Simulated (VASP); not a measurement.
Output of a VASP run:

### OSZICAR
```
       N       E                     dE             d eps       ncg     rms          rms(c)
DAV:   1     0.123872231762E+03    0.12387E+03   -0.87491E+03  5075   0.131E+03
DAV:   2    -0.184011375203E+02   -0.14227E+03   -0.13775E+03  5480   0.381E+02
DAV:   3    -0.245445792488E+02   -0.61434E+01   -0.60679E+01  5510   0.812E+01
DAV:   4    -0.246175209389E+02   -0.72942E-01   -0.72891E-01  5865   0.864E+00
DAV:   5    -0.246183572257E+02   -0.83629E-03   -0.83629E-03  5661   0.819E-01    0.298E+01
DAV:   6    -0.204661500312E+02    0.41522E+01   -0.32668E+01  6348   0.720E+01    0.994E+00
DAV:   7    -0.194478692486E+02    0.10183E+01   -0.84985E+00  5944   0.366E+01    0.963E+00
DAV:   8    -0.193250655550E+02    0.12280E+00   -0.84847E-01  5519   0.137E+01    0.138E+00
DAV:   9    -0.193001161854E+02    0.24949E-01   -0.68701E-02  5786   0.383E+00    0.339E-01
DAV:  10    -0.192992746625E+02    0.84152E-03   -0.55451E-03  5310   0.929E-01    0.309E-01
DAV:  11    -0.192990056481E+02    0.26901E-03   -0.19341E-03  5155   0.597E-01    0.146E-01
DAV:  12    -0.192989986556E+02    0.69925E-05   -0.51911E-04  5125   0.311E-01    0.782E-02
DAV:  13    -0.192989755960E+02    0.23060E-04   -0.84358E-05  5105   0.130E-01    0.462E-03
DAV:  14    -0.192989757694E+02   -0.17340E-06   -0.93506E-07  3455   0.111E-02
   1 F= -.19298976E+02 E0= -.19299026E+02  d E =0.150701E-03
```

OUTCAR:
```
------------------------ aborting loop because EDIFF is reached ----------------------------------------
  FORCE on cell =-STRESS in cart. coord.  units (eV):
  Direction    XX          YY          ZZ          XY          YZ          ZX
  --------------------------------------------------------------------------------------
  Total       -0.7273135     -0.7273135     -0.7273135      0.0000000      0.0000000      0.0000000
  in kB      -66.4113763    -66.4113763    -66.4113763      0.0000000      0.0000000      0.0000000
  external PRESSURE =     -66.4113763 kB  Pullay stress =       0.0000000 kB
  volume of cell :       17.55
      direct lattice vectors                 reciprocal lattice vectors
     0.000000000  2.062465000  2.062465000    -0.242428356  0.242428356  0.242428356
     2.062465000  0.000000000  2.062465000     0.242428356 -0.242428356  0.242428356
     2.062465000  2.062465000  0.000000000     0.242428356  0.242428356 -0.242428356
  FREE ENERGIE OF THE ION-ELECTRON SYSTEM (eV)
  ---------------------------------------------------
  free  energy   TOTEN  =       -19.2989757694 eV

  energy  without entropy=      -19.2991264707  energy(sigma->0) =      -19.29902600
```
(Selected blocks of OUTCAR.)

**POSCAR**
```
VN
1
    0.0000000000     2.0624650000     2.0624650000
    2.0624650000     0.0000000000     2.0624650000
    2.0624650000     2.0624650000     0.0000000000
V N
1 1
Direct
  0.0000000000   0.0000000000   0.0000000000
  0.5000000000   0.5000000000   0.5000000000
```

Problem. Reconstruct the remaining input files.

Solution. One answer among several that fit: the input of the run itself, PBE GGA, plane waves, VASP's PBE PAW potentials (set 64).

### KPOINTS
```
K-points
0
Gamma
  18 18 18
```

INCAR:
```
ALGO  =  Normal
EDIFF  =  1E-6
ENCUT  =  400
GGA  =  PE
ISIF  =  2
ISMEAR  =  1
LASPH  =  T
LCHARG  =  F
LMAXMIX  =  4
LREAL  =  F
LWAVE  =  F
NELM  =  100
PREC  =  Accurate
SIGMA  =  0.05
SYSTEM  =  VN
```

POTCAR, in this order: V_sv N (PBE.64 set). Program: vasp_std.

At this cut-off the stress carries a Pulay error, which pulls relaxed volumes low.

The structure comes from a computed database's VN entry; how it stands against other phases isn't given here. The cell was not relaxed at this level. The run is one of a series of settings (KPOINTS 18×18×18 Γ-centred mesh against the base run), some of them coarse on purpose. The run is not spin-polarised, so no magnetic state was tried. VASP warned that the highest band is occupied, so more bands are needed.
